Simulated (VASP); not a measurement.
These are LDA (Ceperley-Alder, Perdew-Zunger), VASP's LDA PAW potentials (set 64) (plane waves; VASP) values and carry that method's errors.

VASP ran on this input.

### INCAR
```
LWAVE = .TRUE.
LCHARG = .FALSE.
LMAXMIX = 4   # l cut-off of mixed one-centre charges
ALGO = Normal   # blocked Davidson
ENCUT = 400   # plane-wave cut-off (eV)
EDIFF = 1E-6
PREC = Accurate
SIGMA = 0.05
LORBIT = 11
LREAL = .FALSE.   # projection in real space or not
ISMEAR = 0   # Gaussian
NELM = 100   # most electronic steps
ISIF = 2   # forces and stress, cell fixed
LASPH = .TRUE.   # aspherical one-centre terms
SYSTEM = Sn
```

File POSCAR:
```
Sn
6.3139890
  1.0000000621   0.0000000000   0.0000000000
  0.0000000000   0.7236254198   0.0000000000
  0.0000000000   0.0000000000   0.7361483951
Sn
4
direct
  0.0015806457   0.0000000000   0.0000000000
  0.2484193543   0.0000000000   0.5000000000
  0.5015806457   0.5000000000   0.5000000000
  0.7484193543   0.5000000000   0.0000000000
```

**KPOINTS_OPT**
```
k-points along high-symmetry lines
15
Line-mode
Reciprocal
  0.000000   0.000000   0.000000 ! GAMMA
  0.500000   0.500000   0.000000 ! S

  0.000000   0.000000   0.000000 ! GAMMA
  0.000000   0.000000   0.500000 ! Z

  0.000000   0.000000   0.000000 ! GAMMA
  0.500000   0.000000   0.000000 ! X

  0.000000   0.000000   0.000000 ! GAMMA
  0.000000   0.500000   0.000000 ! Y

  0.000000   0.000000   0.000000 ! GAMMA
  0.500000   0.000000   0.500000 ! U

  0.000000   0.000000   0.000000 ! GAMMA
  0.000000   0.500000   0.500000 ! T

  0.500000   0.500000   0.000000 ! S
  0.500000   0.500000   0.500000 ! R

  0.000000   0.000000   0.500000 ! Z
  0.500000   0.500000   0.500000 ! R
```

**KPOINTS**
```
Automatic mesh
0
Gamma
4 5 5
0 0 0
```

POTCAR, in this order: Sn_d (LDA.64 set). Program: vasp_std.

The resulting files:

File OSZICAR:
```
       N       E                     dE             d eps       ncg     rms          rms(c)
DAV:   1     0.511242085409E+03    0.51124E+03   -0.25481E+04  1798   0.213E+03
DAV:   2     0.486156754311E+02   -0.46263E+03   -0.45859E+03  1782   0.533E+02
DAV:   3    -0.154779211896E+02   -0.64094E+02   -0.63558E+02  2079   0.194E+02
DAV:   4    -0.180135546345E+02   -0.25356E+01   -0.25273E+01  2014   0.454E+01
DAV:   5    -0.180977893694E+02   -0.84235E-01   -0.84230E-01  2726   0.775E+00    0.479E+00
DAV:   6    -0.179162091001E+02    0.18158E+00   -0.93766E-02  2193   0.283E+00    0.275E+00
DAV:   7    -0.178246415846E+02    0.91568E-01   -0.16847E-01  1910   0.282E+00    0.212E-01
DAV:   8    -0.178261758561E+02   -0.15343E-02   -0.13534E-02  2150   0.111E+00    0.926E-02
DAV:   9    -0.178263702631E+02   -0.19441E-03   -0.53525E-04  2521   0.134E-01    0.320E-02
DAV:  10    -0.178263624423E+02    0.78208E-05   -0.56232E-05  2240   0.676E-02    0.874E-03
DAV:  11    -0.178263634596E+02   -0.10173E-05   -0.45798E-06  1600   0.138E-02    0.214E-03
DAV:  12    -0.178263633250E+02    0.13462E-06   -0.61133E-07  1122   0.528E-03
   1 F= -.17826363E+02 E0= -.17826223E+02  d E =-.281625E-03
       N       E                     dE             ncg
       N       E                     dE             ncg
       N       E                     dE             ncg
       N       E                     dE             ncg
       N       E                     dE             ncg
```

OUTCAR:
```
------------------------ aborting loop because EDIFF is reached ----------------------------------------
  FORCE on cell =-STRESS in cart. coord.  units (eV):
  Direction    XX          YY          ZZ          XY          YZ          ZX
  --------------------------------------------------------------------------------------
  Total        0.6517405      0.8334095     -0.0475052      0.0000000      0.0000000      0.0000000
  in kB        7.7874379      9.9581431     -0.5676245      0.0000000      0.0000000      0.0000000
  external PRESSURE =       5.7259855 kB  Pullay stress =       0.0000000 kB
  volume of cell :      134.09
      direct lattice vectors                 reciprocal lattice vectors
     6.313989392  0.000000000  0.000000000     0.158378473  0.000000000  0.000000000
     0.000000000  4.568962941  0.000000000     0.000000000  0.218868048  0.000000000
     0.000000000  0.000000000  4.648032869     0.000000000  0.000000000  0.215144778
 POSITION                                       TOTAL-FORCE (eV/Angst)
 -----------------------------------------------------------------------------------
      0.00998      0.00000      0.00000        -0.001348      0.000000      0.000000
      1.56852      0.00000      2.32402         0.001348      0.000000     -0.000000
      3.16697      2.28448      2.32402        -0.001348     -0.000000      0.000000
      4.72551      2.28448      0.00000         0.001348     -0.000000     -0.000000
 -----------------------------------------------------------------------------------
    total drift:                                0.000000     -0.000000      0.000000
  FREE ENERGIE OF THE ION-ELECTRON SYSTEM (eV)
  ---------------------------------------------------
  free  energy   TOTEN  =       -17.8263633250 eV

  energy  without entropy=      -17.8260817002  energy(sigma->0) =      -17.82622251

 total charge

# of ion       s       p       d       tot
------------------------------------------
    1        1.174   1.239   9.969  12.382
    2        1.174   1.239   9.969  12.382
    3        1.174   1.239   9.969  12.382
    4        1.174   1.239   9.969  12.382
--------------------------------------------------
tot          4.695   4.956  39.877  49.529
```
(Selected blocks of OUTCAR.)

The compound is Sn in the diamond structure, grey tin, stable below 13 °C. This cell is an orthorhombically distorted form of it, with a and b held fixed as in a strained film: a/b is 1.38, where the cubic crystal has √2, so the two in-plane strains from cubic grey tin are unequal. That isn't the film's doing: a and b were both compressed by 1% from a relaxed cell that was itself off cubic, an artefact of too coarse a k-mesh for this zero-gap material. The stresses at 4 × 5 × 5 k-points carry the same kind of error and shouldn't be read as the film's elastic response.
